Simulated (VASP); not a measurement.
Computed with LDA (Ceperley-Alder, Perdew-Zunger), VASP's LDA PAW potentials (set 64) (plane waves; VASP 6.6.1).

Input for VASP

**KPOINTS**
```
k-points along high-symmetry lines
15
Line-mode
Reciprocal
  0.000000   0.000000   0.000000 ! GAMMA
  0.500000  -0.500000   0.500000 ! H

  0.500000  -0.500000   0.500000 ! H
  0.000000  -0.000000   0.500000 ! N

  0.000000  -0.000000   0.500000 ! N
  0.000000   0.000000   0.000000 ! GAMMA

  0.000000   0.000000   0.000000 ! GAMMA
  0.250000   0.250000   0.250000 ! P

  0.250000   0.250000   0.250000 ! P
  0.500000  -0.500000   0.500000 ! H

  0.250000   0.250000   0.250000 ! P
  0.000000  -0.000000   0.500000 ! N
```

**INCAR**
```
# general
SYSTEM =Ba
PREC   =Accurate
ENCUT  =520
LREAL  =.FALSE.
LASPH  =.TRUE.
ICHARG =11

# electronic loop
EDIFF  =1E-7
NELM   =100
ALGO   =Normal
LMAXMIX=4

# smearing
ISMEAR =0
SIGMA  =0.05

# output
LWAVE  =.FALSE.
LCHARG =.FALSE.
LORBIT =11
```

**POSCAR**
```
Ba
1
   -2.3878563914     2.3878563914     2.3878563914
    2.3878563914    -2.3878563914     2.3878563914
    2.3878563914     2.3878563914    -2.3878563914
Ba
1
Direct
  0.0000000000   0.0000000000   0.0000000000
```

POTCAR, in this order: Ba_sv (LDA.64 set). Program: vasp_std. Read from the step before: CHGCAR.

The resulting files:

OSZICAR:
```
       N       E                     dE             d eps       ncg     rms          rms(c)
DAV:   1     0.550755860642E+02    0.55076E+02   -0.46050E+03  1620   0.946E+02
DAV:   2    -0.836808369416E+00   -0.55912E+02   -0.54863E+02  1944   0.152E+02
DAV:   3    -0.274763852909E+01   -0.19108E+01   -0.19058E+01  2116   0.325E+01
DAV:   4    -0.279031781487E+01   -0.42679E-01   -0.42500E-01  2441   0.398E+00
DAV:   5    -0.279065400721E+01   -0.33619E-03   -0.33615E-03  2175   0.254E-01
DAV:   6    -0.279065653695E+01   -0.25297E-05   -0.25295E-05  2445   0.162E-02
DAV:   7    -0.279065655348E+01   -0.16524E-07   -0.16564E-07  2262   0.107E-03
   1 F= -.27906566E+01 E0= -.27899673E+01  d E =-.137854E-02
```

File OUTCAR:
```
 val. band max:        1.9285297081   @ k =   0.3214  -0.3214   0.3214

 cond. band min:       1.9682510181   @ k =   0.3214   0.0357   0.3214



 k-point     1 :       0.0000    0.0000    0.0000
  band No.  band energies     occupation
      1     -26.6611      2.00000
      2     -11.5115      2.00000
      3     -11.5115      2.00000
      4     -11.5115      2.00000
      5      -0.8712      2.00000
      6       3.8485      0.00000
      7       3.8485      0.00000
      8       3.8485      0.00000
      9       5.5213      0.00000

 k-point     2 :       0.0357   -0.0357    0.0357
  band No.  band energies     occupation
      1     -26.6591      2.00000
      2     -11.5262      2.00000
      3     -11.5176      2.00000
      4     -11.5176      2.00000
      5      -0.8126      2.00000
      6       3.8313      0.00000
      7       3.8313      0.00000
      8       3.8761      0.00000
      9       5.5458      0.00000

 k-point     3 :       0.0714   -0.0714    0.0714
  band No.  band energies     occupation
      1     -26.6531      2.00000
      2     -11.5680      2.00000
      3     -11.5357      2.00000
      4     -11.5357      2.00000
      5      -0.6413      2.00000
      6       3.7892      0.00000
      7       3.7892      0.00000
      8       3.9589      0.00000
      9       5.0107      0.00000

 k-point     4 :       0.1071   -0.1071    0.1071
  band No.  band energies     occupation
      1     -26.6436      2.00000
      2     -11.6305      2.00000
      3     -11.5649      2.00000
      4     -11.5649      2.00000
      5      -0.3692      2.00000
      6       3.7446      0.00000
      7       3.7446      0.00000
      8       4.0959      0.00000
      9       4.5354      0.00000

 k-point     5 :       0.1429   -0.1429    0.1429
  band No.  band energies     occupation
      1     -26.6311      2.00000
      2     -11.7054      2.00000
      3     -11.6039      2.00000
      4     -11.6039      2.00000
...
```

The density is held fixed in this step, so its total energy and stress have no physical meaning. Unless said otherwise, spin-orbit coupling is left out, though it shifts the bands of the heavy elements here.

The crystal is Ba in the bcc structure, a metal. The valence and conduction band edges printed in OUTCAR are only the sampled levels next to the Fermi level on this path, not the edges of a gap. It was relaxed first, which changed the volume by -14 %.
